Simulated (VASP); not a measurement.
Input:

```xyz
6
Lattice="0.0000 4.1680 4.1680 4.1680 0.0000 4.1680 4.1680 4.1680 0.0000" Properties=species:S:1:pos:R:3 pbc="T T T"
Co     0.0000     0.0000     0.0000
Co     2.0840     2.0840     2.0840
Cr     5.2099     5.2099     5.2099
Cr     5.2099     3.1260     3.1260
Cr     3.1260     3.1260     5.2099
Cr     3.1260     5.2099     3.1260
```
Starting moments (μB, in the order of the record's atoms Co Co Cr Cr Cr Cr): 3.0 3.0 3.0 3.0 3.0 3.0.

Method: PBEsol GGA, VASP's PBE PAW potentials (set 64) (plane waves; VASP). Run with 300 eV cut-off, 4×4×4 Γ-centred mesh, Fermi-Dirac smearing of 0.050 eV, potentials Co Cr_pv.

Energy and stress use the plane-wave basis of the starting cell, so the effective cut-off rises as the cell shrinks, and the steps' energies aren't at one cut-off. The moments were started parallel, and other spin orders were not tried in this run.

Problem. The ions, cell shape and volume are relaxed. Give the cell that the relaxation ends in.

Solution. 
```xyz
6
Lattice="0.0000 3.2167 3.2167 3.2167 0.0000 3.2167 3.2167 3.2167 0.0000" Properties=species:S:1:pos:R:3 pbc="T T T"
Co     0.0000     0.0000     0.0000
Co     1.6084     1.6084     1.6084
Cr     4.0209     4.0209     4.0209
Cr     4.0209     2.4125     2.4125
Cr     2.4125     2.4125     4.0209
Cr     2.4125     4.0209     2.4125
```
Space group Fd-3m (227), at a tolerance of 0.03 Å. The cell ends with 0.00 μB, on the sites 0.00 0.00 0.00 0.00 0.00 0.00 μB.

Problem. How do energy and volume change from the first to the last step?

Solution. The energy (σ→0) changes by -2261.7 meV/atom and the volume by -54.0 %, in 11 ionic steps.

```tsv
step	E(σ→0) (eV)	max force (eV/Å)	pressure (GPa)	volume (Å³)
1	-41.4407	0.000	-15.32	144.81
2	-48.1213	0.000	-42.46	101.64
3	59.9783	0.000	2005.21	24.72
4	-50.4616	0.000	-41.05	92.73
5	-50.7366	0.000	114.40	51.47
6	-54.3722	0.000	-22.79	74.60
7	-54.9606	0.000	8.36	64.55
8	-55.0093	0.000	-0.99	66.88
9	-55.0023	0.000	3.43	65.71
10	-54.9685	0.000	-6.73	68.46
11	-55.0107	0.000	-0.01	66.57
```

The starting cell comes from a Crystallography Open Database entry listed as Cr2Co, but its size and sites match the metal sublattice of the spinel CoCr2O4 with the oxygen missing. It is thus a hypothetical, strongly stretched alloy cell, which is why it collapses to a dense Laves-type packing. Symmetry was kept, so distortions that lower it aren't found. The k-mesh is coarse (spacing up to 0.42 per Å, 2π included), so the numbers may not be converged in it. The run is one of a series of settings (EDIFFG = -0.01, IBRION = 2, ISIF = 3, NSW = 50 against the base run), some of them coarse on purpose.
